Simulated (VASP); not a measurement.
A VASP calculation is set up with these files.

File POSCAR:
```
PbSe
1
    0.0000000000     3.1212000000     3.1212000000
    3.1212000000     0.0000000000     3.1212000000
    3.1212000000     3.1212000000     0.0000000000
Pb Se
1 1
Direct
  0.0000000000   0.0000000000   0.0000000000
  0.5000000000   0.5000000000   0.5000000000
```

**INCAR**
```
SYSTEM = PbSe
PREC = Accurate
ENCUT = 520
EDIFF = 1E-6
NELM = 60
ALGO = Normal
LREAL = .FALSE.
LASPH = .TRUE.
ISMEAR = 0
SIGMA = 0.05
GGA = PE
LMAXMIX = 4
LWAVE = .FALSE.
LCHARG = .FALSE.
ISIF = 2
```

File KPOINTS:
```
Automatic mesh
0
Gamma
6 6 6
0 0 0
```

POTCAR, in this order: Se Pb_d (PBE.64 set). Program: vasp_std.

Output

standard output:
```
 POSCAR found type information on POSCAR PbSe
 POSCAR found :  2 types and       2 ions
 Reading from existing POTCAR
 Reading from existing POTCAR
 WARNING: type information on POSCAR and POTCAR are incompatible
 POTCAR overwrites the type information in POSCAR
 typ   1 type information:  Pb Se
 WARNING: type information on POSCAR and POTCAR are incompatible
 POTCAR overwrites the type information in POSCAR
 typ   2 type information:  Se Pb
 LDA part: xc-table for (Slater+PW92), standard interpolation
 POSCAR, INCAR and KPOINTS ok, starting setup
 WAVECAR not read
 entering main loop
       N       E                     dE             d eps       ncg     rms          rms(c)
DAV:   1     0.149359721607E+03    0.14936E+03   -0.99166E+03   448   0.148E+03
DAV:   2     0.374914144985E+01   -0.14561E+03   -0.14251E+03   472   0.342E+02
DAV:   3    -0.825106807084E+01   -0.12000E+02   -0.11807E+02   598   0.996E+01
DAV:   4    -0.852104180977E+01   -0.26997E+00   -0.26987E+00   484   0.181E+01
DAV:   5    -0.852938055807E+01   -0.83387E-02   -0.83387E-02   602   0.336E+00    0.270E+00
DAV:   6    -0.820033756682E+01    0.32904E+00   -0.91584E-01   640   0.714E+00    0.146E+00
DAV:   7    -0.819647962057E+01    0.38579E-02   -0.13044E-01   488   0.195E+00    0.838E-01
DAV:   8    -0.820016957432E+01   -0.36900E-02   -0.14515E-02   490   0.155E+00    0.181E-01
DAV:   9    -0.819968630000E+01    0.48327E-03   -0.25426E-03   672   0.550E-01    0.682E-02
DAV:  10    -0.819979010277E+01   -0.10380E-03   -0.24774E-04   490   0.126E-01    0.204E-02
DAV:  11    -0.819979691372E+01   -0.68109E-05   -0.66580E-05   538   0.958E-02    0.561E-03
DAV:  12    -0.819979709641E+01   -0.18270E-06   -0.38703E-06   556   0.145E-02
   1 F= -.81997971E+01 E0= -.81997971E+01  d E =-.388196E-12
```

OUTCAR:
```
------------------------ aborting loop because EDIFF is reached ----------------------------------------
  FORCE on cell =-STRESS in cart. coord.  units (eV):
  Direction    XX          YY          ZZ          XY          YZ          ZX
  --------------------------------------------------------------------------------------
  Total       -0.2258124     -0.2258124     -0.2258124      0.0000000      0.0000000     -0.0000000
  in kB       -5.9492684     -5.9492684     -5.9492684      0.0000000      0.0000000     -0.0000000
  external PRESSURE =      -5.9492684 kB  Pullay stress =       0.0000000 kB
  volume of cell :       60.81
      direct lattice vectors                 reciprocal lattice vectors
     0.000000000  3.121200000  3.121200000    -0.160194797  0.160194797  0.160194797
     3.121200000  0.000000000  3.121200000     0.160194797 -0.160194797  0.160194797
     3.121200000  3.121200000  0.000000000     0.160194797  0.160194797 -0.160194797
  FREE ENERGIE OF THE ION-ELECTRON SYSTEM (eV)
  ---------------------------------------------------
  free  energy   TOTEN  =        -8.1997970964 eV

  energy  without entropy=       -8.1997970964  energy(sigma->0) =       -8.19979710
```
(Selected blocks of OUTCAR.)

Task: Read the log: what went wrong, and how is it fixed?

Result: The cause: POTCAR lists the elements in another order than POSCAR. The run ends without an error. Against the sound run, the pressure hardly moves; the band gap hardly moves. That is luck of the structure: the two sites of rock salt are equivalent, so swapping Pb and Se gives the same crystal. Where the sites or the numbers of atoms differ, the same slip computes another material. To mend it, use POTCAR Pb_d Se of the PBE.64 set.

The mended run (PBE GGA, plane waves, VASP's PBE PAW potentials (set 64)) converges, and its OSZICAR ends with
```
   1 F= -.81997971E+01 E0= -.81997971E+01  d E =-.388018E-12
```

The compound is PbSe in the rock salt structure. The cell was not relaxed at this level.
